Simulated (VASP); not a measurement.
Calculation: PBE GGA, VASP's PBE PAW potentials (set 64) (plane waves; VASP 6.6.1).

The input files of a VASP run:

File POSCAR:
```
PbI2
1
    4.5997740000     0.0000000000     0.0000000000
   -2.2998870000     3.9835220000     0.0000000000
    0.0000000000     0.0000000000     7.2367100000
Pb I
1 2
Direct
  0.0000000000   0.0000000000   0.0000000000
  0.6666670000   0.3333330000   0.7409500000
  0.3333330000   0.6666670000   0.2590500000
```

File KPOINTS:
```
Automatic mesh
0
Gamma
7 7 4
0 0 0
```

INCAR:
```
# general
SYSTEM  = PbI2
PREC    = Accurate
ENCUT   = 300
LREAL   = .FALSE.   # projection in real space or not
LASPH   = .TRUE.

# electronic loop
EDIFF   = 1E-6   # SCF stop (eV)
NELM    = 100
ALGO    = Normal   # blocked Davidson
LMAXMIX = 4

# smearing
ISMEAR  = 0   # Gaussian
SIGMA   = 0.01   # width (eV)

# functional
GGA     = PE   # PBE

# ions
ISIF    = 2   # forces and stress, cell fixed

# output
LWAVE   = .FALSE.
LCHARG  = .FALSE.
```

POTCAR, in this order: Pb_d I (PBE.64 set). Program: vasp_std.

At this cut-off the stress carries a Pulay error, which pulls relaxed volumes low.

Q: Predict the energy per atom (σ→0).

A: 
The energy per atom (σ→0) is -2.866 eV/atom.

OSZICAR:
```
...
DAV:   7    -0.859451131023E+01    0.54503E-02   -0.19424E-01  1200   0.223E+00    0.110E+00
DAV:   8    -0.859726183152E+01   -0.27505E-02   -0.25198E-02  1042   0.147E+00    0.233E-01
DAV:   9    -0.859725760652E+01    0.42250E-05   -0.35609E-03  1080   0.482E-01    0.104E-01
DAV:  10    -0.859740680032E+01   -0.14919E-03   -0.44788E-04  1066   0.164E-01    0.306E-02
DAV:  11    -0.859742528360E+01   -0.18483E-04   -0.48990E-05  1174   0.418E-02    0.139E-02
DAV:  12    -0.859742730330E+01   -0.20197E-05   -0.11454E-05  1094   0.197E-02    0.433E-03
DAV:  13    -0.859742737969E+01   -0.76388E-07   -0.67151E-07   684   0.537E-03
   1 F= -.85974274E+01 E0= -.85974274E+01  d E =-.337392E-18
```

The structure comes from a computed database's PbI2 entry; how it stands against other phases isn't given here. The cell was not relaxed at this level.
